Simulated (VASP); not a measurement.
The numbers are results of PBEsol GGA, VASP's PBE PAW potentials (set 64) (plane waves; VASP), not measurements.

The input files of a VASP run:

File POSCAR:
```
BAs
1.0
  4.9163176830   0.0000000000   0.0000000000
  0.0000000000   3.4820590427   0.0000000000
  0.0000000000   0.0000000000   3.3539772250
B As
2 2
Direct
  0.9986489335   0.0000000000   0.0000000000
  0.4986489335   0.5000000000   0.5000000000
  0.2513510665   0.0000000000   0.5000000000
  0.7513510665   0.5000000000   0.0000000000
```

INCAR:
```
# general
SYSTEM =BAs
PREC   =Accurate
ENCUT  =520
LREAL  =.False.
LASPH  =.True.

# electronic loop
EDIFF  =1E-6
NELM   =100
ALGO   =Normal
LMAXMIX=4

# smearing
ISMEAR =0
SIGMA  =0.05

# functional
GGA    =PS

# ions
ISIF   =2

# output
LWAVE  =.True.
LCHARG =.False.
LORBIT =11
```

KPOINTS:
```
Automatic mesh
0
Gamma
5 7 7
0 0 0
```

**KPOINTS_OPT**
```
k-points along high-symmetry lines
15
Line-mode
Reciprocal
  0.000000   0.000000   0.000000 ! GAMMA
  0.500000   0.500000   0.000000 ! S

  0.000000   0.000000   0.000000 ! GAMMA
  0.000000   0.000000   0.500000 ! Z

  0.000000   0.000000   0.000000 ! GAMMA
  0.500000   0.000000   0.000000 ! X

  0.000000   0.000000   0.000000 ! GAMMA
  0.000000   0.500000   0.000000 ! Y

  0.000000   0.000000   0.000000 ! GAMMA
  0.500000   0.000000   0.500000 ! U

  0.000000   0.000000   0.000000 ! GAMMA
  0.000000   0.500000   0.500000 ! T

  0.500000   0.500000   0.000000 ! S
  0.500000   0.500000   0.500000 ! R

  0.000000   0.000000   0.500000 ! Z
  0.500000   0.500000   0.500000 ! R
```

POTCAR, in this order: B As (PBE.64 set). Program: vasp_std.

The run wrote:

**OSZICAR**
```
       N       E                     dE             d eps       ncg     rms          rms(c)
DAV:   1     0.437171699953E+02    0.43717E+02   -0.69209E+03  1152   0.117E+03
DAV:   2    -0.220209789063E+02   -0.65738E+02   -0.60654E+02  1660   0.170E+02
DAV:   3    -0.252950114942E+02   -0.32740E+01   -0.32415E+01  1512   0.394E+01
DAV:   4    -0.253326676088E+02   -0.37656E-01   -0.37582E-01  1476   0.421E+00
DAV:   5    -0.253334311265E+02   -0.76352E-03   -0.76298E-03  1468   0.509E-01    0.634E+00
DAV:   6    -0.244288988031E+02    0.90453E+00   -0.17926E+00  1412   0.780E+00    0.321E+00
DAV:   7    -0.243175694232E+02    0.11133E+00   -0.28959E-01  1664   0.326E+00    0.119E+00
DAV:   8    -0.243003615035E+02    0.17208E-01   -0.31556E-02  1412   0.123E+00    0.152E-01
DAV:   9    -0.243005196831E+02   -0.15818E-03   -0.13903E-03  1464   0.288E-01    0.629E-02
DAV:  10    -0.243006468652E+02   -0.12718E-03   -0.36822E-04  1432   0.117E-01    0.251E-02
DAV:  11    -0.243006482218E+02   -0.13566E-05   -0.46287E-05  1524   0.485E-02    0.118E-02
DAV:  12    -0.243006479220E+02    0.29979E-06   -0.33432E-06  1376   0.132E-02
   1 F= -.24300648E+02 E0= -.24300648E+02  d E =-.123061E-10
       N       E                     dE             ncg
       N       E                     dE             ncg
       N       E                     dE             ncg
```

OUTCAR:
```
------------------------ aborting loop because EDIFF is reached ----------------------------------------
  FORCE on cell =-STRESS in cart. coord.  units (eV):
  Direction    XX          YY          ZZ          XY          YZ          ZX
  --------------------------------------------------------------------------------------
  Total       -3.1874794     -3.7079196     -0.0038375      0.0000000      0.0000000      0.0000000
  in kB      -88.9450502   -103.4676815     -0.1070842      0.0000000      0.0000000      0.0000000
  external PRESSURE =     -64.1732720 kB  Pullay stress =       0.0000000 kB
  volume of cell :       57.42
      direct lattice vectors                 reciprocal lattice vectors
     4.916317683  0.000000000  0.000000000     0.203404268  0.000000000  0.000000000
     0.000000000  3.482059043  0.000000000     0.000000000  0.287186400  0.000000000
     0.000000000  0.000000000  3.353977225     0.000000000  0.000000000  0.298153486
  FREE ENERGIE OF THE ION-ELECTRON SYSTEM (eV)
  ---------------------------------------------------
  free  energy   TOTEN  =       -24.3006479220 eV

  energy  without entropy=      -24.3006479220  energy(sigma->0) =      -24.30064792

 total charge

# of ion       s       p       d       tot
------------------------------------------
    1        0.648   1.115   0.000   1.762
    2        0.648   1.115   0.000   1.762
    3        1.177   1.622   0.078   2.878
    4        1.177   1.622   0.078   2.878
--------------------------------------------------
tot          3.650   5.474   0.157   9.281
```
(Selected blocks of OUTCAR.)

OUTCAR:
```
 val. band max:        5.6754017058   @ k =   0.0000   0.0000   0.0000

 cond. band min:       6.5629801606   @ k =   0.0000   0.4286   0.4286


 Fermi energy:         5.8757237545

 k-point     1 :       0.0000    0.0000    0.0000
  band No.  band energies     occupation
      1      -9.4905      2.00000
      2      -5.6596      2.00000
      3      -2.8467      2.00000
      4       1.4321      2.00000
      5       1.9775      2.00000
      6       5.3583      2.00000
      7       5.4134      2.00000
      8       5.6754      2.00000
      9       6.6258      0.00000
     10       7.3805      0.00000
     11       8.3417      0.00000
     12       8.5237      0.00000

 k-point     2 :       0.2000    0.0000    0.0000
  band No.  band energies     occupation
      1      -9.2860      2.00000
      2      -6.4843      2.00000
      3      -1.7585      2.00000
      4       1.6475      2.00000
      5       2.1858      2.00000
      6       4.3252      2.00000
      7       4.5686      2.00000
      8       4.9434      2.00000
      9       6.6445      0.00000
     10       7.8812      0.00000
     11       8.2049      0.00000
     12       9.4374      0.00000

 k-point     3 :       0.4000    0.0000    0.0000
  band No.  band energies     occupation
      1      -8.6806      2.00000
      2      -7.7080      2.00000
      3       0.2218      2.00000
      4       2.2835      2.00000
      5       2.3519      2.00000
      6       2.7984      2.00000
      7       3.3000      2.00000
      8       3.7673      2.00000
      9       6.9236      0.00000
     10       7.5082      0.00000
     11       9.1022      0.00000
     12      10.5184      0.00000

 k-point     4 :       0.0000    0.1429    0.0000
  band No.  band energies     occupation
      1      -9.2855      2.00000
      2      -5.6472      2.00000
      3      -2.7101      2.00000
      4       0.5218      2.00000
      5       2.1570      2.00000
      6       3.8713      2.00000
...
```

The compound is BAs in the zinc blende structure. This cell is a film held at an in-plane strain of +3 % and +3 %.
